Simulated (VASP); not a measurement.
# LaCr2Si2C: structure and properties in VASP, part 3 of 14

Aim: relax LaCr2Si2C, then compute properties on the relaxed cell. The start is a computed cell from the Materials Project.

VASP 6.6.1, plane waves and PAW; the level of theory is named at each step.

Still holding for the runs below: The k-mesh is coarse for a metal. A U on the itinerant d states of such a compound is hard to justify; it moves the bands at the Fermi level and favours large moments.

So far, largest spin moment in the PAW sphere (μB): step 2 (magnetic order: ferromagnetic) 2.59.

### Step 3. Magnetic order: antiferromagnetic within the cell

This step: rev-vdW-DF2, DFT+U (Cr d 4 eV), spin-polarised from an antiferromagnetic start; plane waves and PAW (La, Cr_pv, Si, C) (VASP 6.6.1).

Next, a pattern with opposite moments.

The input, INCAR:

```
SYSTEM = LaCr2Si2C
PREC = Accurate
ENCUT = 520
EDIFF = 1E-06
NELM = 150
ISMEAR = 0
SIGMA = 0.05
LREAL = .FALSE.
ALGO = Normal
GGA = MK
AGGAC = 0
LUSE_VDW = .TRUE.
PARAM1 = 0.1234
PARAM2 = 0.711357
ZAB_VDW = -1.8867
LASPH = .TRUE.
NBANDS = 32
ISPIN = 2
MAGMOM = 0 3 -3 0 0 0
LDAU = .TRUE.
LDAUTYPE = 2
LDAUL = -1 2 -1 -1
LDAUU = 0 4 0 0
LDAUJ = 0 0 0 0
LDAUPRINT = 1
LMAXMIX = 6
AMIX = 0.2
BMIX = 1E-04
AMIX_MAG = 0.8
BMIX_MAG = 1E-04
LORBIT = 11
LWAVE = .FALSE.
LCHARG = .FALSE.
KPAR = 8
ISIF = 2
```

The input, POSCAR:

```
LaCr2Si2C
1.0
    4.0207253300      0.0000000000      0.0000000000
    0.0000000000      4.0207253300      0.0000000000
    0.0000000000      0.0000000000      5.5590229800
La Cr Si C
1 2 2 1
Direct
    0.0000000000      0.0000000000      0.0000000000
    0.0000000000      0.5000000000      0.5000000000
    0.5000000000      0.0000000000      0.5000000000
    0.5000000000      0.5000000000      0.7753029900
    0.5000000000      0.5000000000      0.2246970100
    0.0000000000      0.0000000000      0.5000000000
```

The input, KPOINTS:

```
Automatic mesh
0
Gamma
6 6 4
0 0 0
```

Potentials, in the order of the species: La, Cr_pv, Si and C (PBE family, release 64).

The run is started by

```console
$ mpirun -np 8 vasp_std
```

Output:

```text
[banner, memory and clock lines left out]
running    8 mpi-ranks, on    1 nodes
 distrk:  each k-point on    1 cores,    8 groups
 distr:  one band on    1 cores,    1 groups

 POSCAR found type information on POSCAR LaCrSiC
 POSCAR found :  4 types and       6 ions
 [... a notice as in an earlier step ...]

 [... a notice as in an earlier step ...]

 [... a notice as in an earlier step ...]

 LDA part: xc-table for (Slater+PW92), standard interpolation
 POSCAR, INCAR and KPOINTS ok, starting setup
 FFT: planning ... GRIDC
 FFT: planning ... GRID_SOFT
 FFT: planning ... GRID
 WAVECAR not read
 entering main loop
       N       E                     dE             d eps       ncg     rms          rms(c)
DAV:   1     0.465726192506E+03    0.46573E+03   -0.21958E+04  4696   0.200E+03
DAV:   2     0.331675493192E+02   -0.43256E+03   -0.40346E+03  4224   0.431E+02
DAV:   3    -0.315282972336E+02   -0.64696E+02   -0.60572E+02  5504   0.152E+02
DAV:   4    -0.363996055039E+02   -0.48713E+01   -0.47180E+01  6848   0.436E+01
DAV:   5    -0.366207419335E+02   -0.22114E+00   -0.21554E+00  5896   0.775E+00    0.334E+01
DAV:   6    -0.311990428074E+02    0.54217E+01   -0.10343E+02  6128   0.612E+01    0.184E+01
DAV:   7    -0.280374029396E+02    0.31616E+01   -0.27837E+01  6336   0.410E+01    0.933E+00
DAV:   8    -0.283098492902E+02   -0.27245E+00   -0.34313E+00  6328   0.125E+01    0.632E+00
DAV:   9    -0.286103364508E+02   -0.30049E+00   -0.11215E+00  6048   0.659E+00    0.426E+00
DAV:  10    -0.286646305849E+02   -0.54294E-01   -0.62984E-01  5768   0.446E+00    0.265E+00
DAV:  11    -0.286480749786E+02    0.16556E-01   -0.18144E-01  5648   0.251E+00    0.112E+00
DAV:  12    -0.286578898667E+02   -0.98149E-02   -0.47795E-02  5904   0.160E+00    0.491E-01
DAV:  13    -0.286589790863E+02   -0.10892E-02   -0.11237E-02  6296   0.560E-01    0.258E-01
DAV:  14    -0.286588347255E+02    0.14436E-03   -0.22846E-03  6040   0.283E-01    0.145E-01
DAV:  15    -0.286587911997E+02    0.43526E-04   -0.87077E-04  5280   0.144E-01    0.806E-02
DAV:  16    -0.286588268218E+02   -0.35622E-04   -0.13340E-04  6296   0.748E-02    0.553E-02
DAV:  17    -0.286588838711E+02   -0.57049E-04   -0.78528E-05  5568   0.469E-02    0.354E-02
DAV:  18    -0.286589015596E+02   -0.17689E-04   -0.48466E-05  5192   0.338E-02    0.233E-02
DAV:  19    -0.286589192851E+02   -0.17726E-04   -0.41695E-05  5784   0.354E-02    0.139E-02
DAV:  20    -0.286589259164E+02   -0.66312E-05   -0.19023E-05  4800   0.237E-02    0.747E-03
DAV:  21    -0.286589270688E+02   -0.11524E-05   -0.93741E-06  4912   0.183E-02    0.561E-03
DAV:  22    -0.286589273893E+02   -0.32057E-06   -0.39734E-06  4376   0.141E-02
   1 F= -.28658927E+02 E0= -.28656832E+02  d E =-.419146E-02  mag=     0.0000
```

Wall time 3.1 min (8 MPI ranks of AMD EPYC 7R43, shared host); peak memory 4.4 GiB; 25 min of CPU time.

OUTCAR, selected parts (step 3):

```text
The static configuration has the point symmetry D_4h.

 Found     30 irreducible k-points:

   k-points           NKPTS =     30   k-points in BZ     NKDIM =     30   number of bands    NBANDS=     32

   NELECT =      47.0000    total number of electrons

atom =   2  type =  2  l = 2

 onsite density matrix

spin component  1

  0.7354  0.0000  0.0000  0.0000 -0.0000
  0.0000  0.7415 -0.0000 -0.0000 -0.0000
  0.0000 -0.0000  0.7369 -0.0000 -0.1361
  0.0000 -0.0000 -0.0000  0.6714 -0.0000
 -0.0000 -0.0000 -0.1361 -0.0000  0.6124

spin component  2

  0.1108 -0.0000 -0.0000 -0.0000 -0.0000
 -0.0000  0.0731  0.0000  0.0000  0.0000
 -0.0000  0.0000  0.1358 -0.0000  0.1279
 -0.0000  0.0000 -0.0000  0.1588 -0.0000
 -0.0000  0.0000  0.1279 -0.0000  0.3160

 occupancies and eigenvectors

  o =  0.0694  v =  0.0000  0.0000  0.0000  0.0000  0.0000  0.0000  0.0000  0.8877  0.0000 -0.4605      0.0000  0.0000  0.0000  0.0000  0.0000  0.0000  0.0000  0.0000  0.0000  0.0000
  o =  0.0731  v =  0.0000  0.0000  0.0000  0.0000  0.0000  0.0000  1.0000 -0.0000  0.0000  0.0000      0.0000  0.0000  0.0000  0.0000  0.0000  0.0000  0.0000  0.0000  0.0000  0.0000
  o =  0.1108  v =  0.0000  0.0000  0.0000  0.0000  0.0000  1.0000  0.0000  0.0000  0.0000  0.0000      0.0000  0.0000  0.0000  0.0000  0.0000  0.0000  0.0000  0.0000  0.0000  0.0000
  o =  0.1588  v =  0.0000  0.0000  0.0000  0.0000  0.0000  0.0000  0.0000  0.0000 -1.0000 -0.0000      0.0000  0.0000  0.0000  0.0000  0.0000  0.0000  0.0000  0.0000  0.0000  0.0000
  o =  0.3823  v =  0.0000  0.0000  0.0000  0.0000  0.0000  0.0000  0.0000  0.4605  0.0000  0.8877      0.0000  0.0000  0.0000  0.0000  0.0000  0.0000  0.0000  0.0000  0.0000  0.0000
  o =  0.5250  v =  0.0000 -0.0000  0.5405 -0.0000  0.8414  0.0000  0.0000  0.0000  0.0000  0.0000      0.0000  0.0000  0.0000  0.0000  0.0000  0.0000  0.0000  0.0000  0.0000  0.0000
  o =  0.6714  v =  0.0000 -0.0000  0.0000 -1.0000 -0.0000  0.0000  0.0000  0.0000  0.0000  0.0000      0.0000  0.0000  0.0000  0.0000  0.0000  0.0000  0.0000  0.0000  0.0000  0.0000
  o =  0.7354  v =  1.0000  0.0000  0.0000  0.0000  0.0000  0.0000  0.0000  0.0000  0.0000  0.0000      0.0000  0.0000  0.0000  0.0000  0.0000  0.0000  0.0000  0.0000  0.0000  0.0000
  o =  0.7415  v =  0.0000 -1.0000  0.0000  0.0000 -0.0000  0.0000  0.0000  0.0000  0.0000  0.0000      0.0000  0.0000  0.0000  0.0000  0.0000  0.0000  0.0000  0.0000  0.0000  0.0000
  o =  0.8244  v =  0.0000  0.0000  0.8414  0.0000 -0.5405  0.0000  0.0000  0.0000  0.0000  0.0000      0.0000  0.0000  0.0000  0.0000  0.0000  0.0000  0.0000  0.0000  0.0000  0.0000

atom =   3  type =  2  l = 2

 onsite density matrix

spin component  1

  0.1108  0.0000 -0.0000  0.0000  0.0000
  0.0000  0.1588  0.0000  0.0000  0.0000
 -0.0000  0.0000  0.1358  0.0000 -0.1279
  0.0000  0.0000  0.0000  0.0731 -0.0000
  0.0000  0.0000 -0.1279 -0.0000  0.3160

spin component  2

  0.7354 -0.0000  0.0000  0.0000 -0.0000
 -0.0000  0.6714 -0.0000 -0.0000 -0.0000
  0.0000 -0.0000  0.7369  0.0000  0.1361
  0.0000 -0.0000  0.0000  0.7415  0.0000
 -0.0000 -0.0000  0.1361  0.0000  0.6124

 occupancies and eigenvectors

  o =  0.0694  v =  0.0000 -0.0000 -0.8877  0.0000 -0.4605  0.0000  0.0000  0.0000  0.0000  0.0000      0.0000  0.0000  0.0000  0.0000  0.0000  0.0000  0.0000  0.0000  0.0000  0.0000
  o =  0.0731  v =  0.0000 -0.0000  0.0000  1.0000  0.0000  0.0000  0.0000  0.0000  0.0000  0.0000      0.0000  0.0000  0.0000  0.0000  0.0000  0.0000  0.0000  0.0000  0.0000  0.0000
  o =  0.1108  v =  1.0000  0.0000  0.0000  0.0000  0.0000  0.0000  0.0000  0.0000  0.0000  0.0000      0.0000  0.0000  0.0000  0.0000  0.0000  0.0000  0.0000  0.0000  0.0000  0.0000
  o =  0.1588  v =  0.0000 -1.0000  0.0000 -0.0000  0.0000  0.0000  0.0000  0.0000  0.0000  0.0000      0.0000  0.0000  0.0000  0.0000  0.0000  0.0000  0.0000  0.0000  0.0000  0.0000
  o =  0.3823  v =  0.0000 -0.0000 -0.4605  0.0000  0.8877  0.0000  0.0000  0.0000  0.0000  0.0000      0.0000  0.0000  0.0000  0.0000  0.0000  0.0000  0.0000  0.0000  0.0000  0.0000
  o =  0.5250  v =  0.0000  0.0000  0.0000  0.0000  0.0000  0.0000 -0.0000  0.5405  0.0000 -0.8414      0.0000  0.0000  0.0000  0.0000  0.0000  0.0000  0.0000  0.0000  0.0000  0.0000
  o =  0.6714  v =  0.0000  0.0000  0.0000  0.0000  0.0000  0.0000 -1.0000 -0.0000 -0.0000  0.0000      0.0000  0.0000  0.0000  0.0000  0.0000  0.0000  0.0000  0.0000  0.0000  0.0000
  o =  0.7354  v =  0.0000  0.0000  0.0000  0.0000  0.0000  1.0000  0.0000  0.0000  0.0000  0.0000      0.0000  0.0000  0.0000  0.0000  0.0000  0.0000  0.0000  0.0000  0.0000  0.0000
  o =  0.7415  v =  0.0000  0.0000  0.0000  0.0000  0.0000  0.0000  0.0000  0.0000 -1.0000 -0.0000      0.0000  0.0000  0.0000  0.0000  0.0000  0.0000  0.0000  0.0000  0.0000  0.0000
  o =  0.8244  v =  0.0000  0.0000  0.0000  0.0000  0.0000  0.0000  0.0000  0.8414  0.0000  0.5405      0.0000  0.0000  0.0000  0.0000  0.0000  0.0000  0.0000  0.0000  0.0000  0.0000

 E-fermi :   9.6486

 spin component 1
 k-point     1 :       0.0000    0.0000    0.0000
  band No.  band energies     occupation
    ...
     19       7.1232      1.00000
     20       7.1383      1.00000
     21       8.7880      1.00000
     22       9.0665      1.00000
     23       9.5826      0.96905
     24      10.0866      0.00000
     25      10.2196      0.00000
     26      10.3131      0.00000
     27      10.6597      0.00000
     28      11.9007      0.00000
    ...

 k-point     2 :       0.1667    0.0000    0.0000
  band No.  band energies     occupation
    ...
     21       8.6511      1.00000
     22       8.8756      1.00000
     23       9.4621      1.00000
     24       9.4992      0.99999
     25       9.6382      0.61514
     26      10.4958      0.00000
     27      10.5420      0.00000
     28      12.1108      0.00000
     29      12.1558      0.00000
     30      12.5119      0.00000
    ...

 k-point     3 :       0.3333    0.0000    0.0000
  band No.  band energies     occupation
    ...
     20       7.1672      1.00000
     21       7.7379      1.00000
     22       8.6593      1.00000
     23       8.7592      1.00000
     24       9.1705      1.00000
     25       9.9515      0.00000
     26      10.2767      0.00000
     27      10.4501      0.00000
     28      12.2168      0.00000
     29      12.4635      0.00000
    ...

 k-point     4 :       0.5000    0.0000    0.0000
  band No.  band energies     occupation
    ...
     20       7.1193      1.00000
     21       7.1785      1.00000
     22       8.4816      1.00000
     23       8.6154      1.00000
     24       8.9866      1.00000
     25       9.7604      0.00078
     26      10.1880      0.00000
     27      10.8159      0.00000
     28      12.3300      0.00000
     29      12.5738      0.00000
    ...

Total vdW correction in eV:      5.8541492

  Total        6.1453599      6.1453599      1.9141535      0.0000000      0.0000000     -0.0000000
  in kB      109.5596472    109.5596472     34.1255812      0.0000000      0.0000000     -0.0000000
  external PRESSURE =      84.4149585 kB  Pullay stress =       0.0000000 kB

 POSITION                                       TOTAL-FORCE (eV/Angst)
 -----------------------------------------------------------------------------------
      0.00000      0.00000      0.00000         0.000000     -0.000000      0.000000
      0.00000      2.01036      2.77951         0.000000     -0.000000      0.000000
      2.01036      0.00000      2.77951         0.000000     -0.000000      0.000000
      2.01036      2.01036      4.30993        -0.000000      0.000000      0.617693
      2.01036      2.01036      1.24910         0.000000      0.000000     -0.617693
      0.00000      0.00000      2.77951         0.000000     -0.000000      0.000000
 -----------------------------------------------------------------------------------
    total drift:                                0.000000     -0.000000      0.000000

  FREE ENERGIE OF THE ION-ELECTRON SYSTEM (eV)
  ---------------------------------------------------
  free  energy   TOTEN  =       -28.6589273893 eV

  energy  without entropy=      -28.6547359337  energy(sigma->0) =      -28.65683166

Total vdW correction in eV:      5.8541393

 total charge
# of ion       s       p       d       f       tot
--------------------------------------------------
    1        2.010   5.649   0.832   0.176   8.667
    2        0.321   6.375   4.258   0.000  10.954
    3        0.321   6.375   4.258   0.000  10.954
    4        0.782   0.921   0.000   0.000   1.704
    5        0.782   0.921   0.000   0.000   1.704
    6        0.901   1.485   0.000   0.000   2.385
--------------------------------------------------
tot          5.117  21.728   9.348   0.176  36.368

 magnetization (x)
# of ion       s       p       d       f       tot
--------------------------------------------------
    1        0.000   0.000   0.000   0.000   0.000
    2        0.025   0.047   2.694   0.000   2.766
    3       -0.025  -0.047  -2.694   0.000  -2.766
    4        0.000   0.000   0.000   0.000   0.000
    5        0.000   0.000   0.000   0.000   0.000
    6        0.000   0.000   0.000   0.000   0.000
--------------------------------------------------
tot          0.000   0.000   0.000   0.000   0.000

[... 7 parts as in an earlier step ...]

[... 8 further parts left out ...]
```

At this level the cell is under a pressure of 8.4 GPa, so at these settings it is away from equilibrium.

Numbers from this step:

| Item | Value |
| --- | --- |
| SCF cycles | 22 |
| bands | 32 |
| free energy (TOTEN) | -28.66 eV |
| energy at zero smearing | -28.66 eV |
| Fermi energy | 9.649 eV |
| pressure | 8.441 GPa |

Spin moment in the PAW sphere by atom:

```
atom  spin moment in the PAW sphere (μB)
 La1                                0.00
 Cr2                                2.77
 Cr3                               -2.77
 Si4                                0.00
 Si5                                0.00
  C6                                0.00
```

Force by atom:

```
atom  x (eV/Å)  y (eV/Å)  z (eV/Å)   size
 La1     0.000     0.000     0.000  0.000
 Cr2     0.000     0.000     0.000  0.000
 Cr3     0.000     0.000     0.000  0.000
 Si4     0.000     0.000     0.618  0.618
 Si5     0.000     0.000    -0.618  0.618
  C6     0.000     0.000     0.000  0.000
```

The energy lies +45.2 meV an atom from the first pattern. The run ends antiferromagnetic with a largest moment of 2.77 μB, and the mesh shows no gap.

(Continued in part 4 of 14.)

[Lines on the potential files, build, host, timing and source positions are cut from VASP's logs without a mark.]

[Logs are printed without paths, hosts, clocks, repeated set-up lines and the standing remarks that a program may print on its own settings, such as how far it seeks lower states.]

[Hosts, paths, dates, database ids (printed as entryN), source tags and the programs' standing remarks are cut or masked in the printed files.]

[A measured line is paired with the nearest computed mode of its activity, which favours agreement.]

[In band tables of VASP the shares of atoms and orbitals are scaled to a sum of 1 inside the atoms' spheres.]
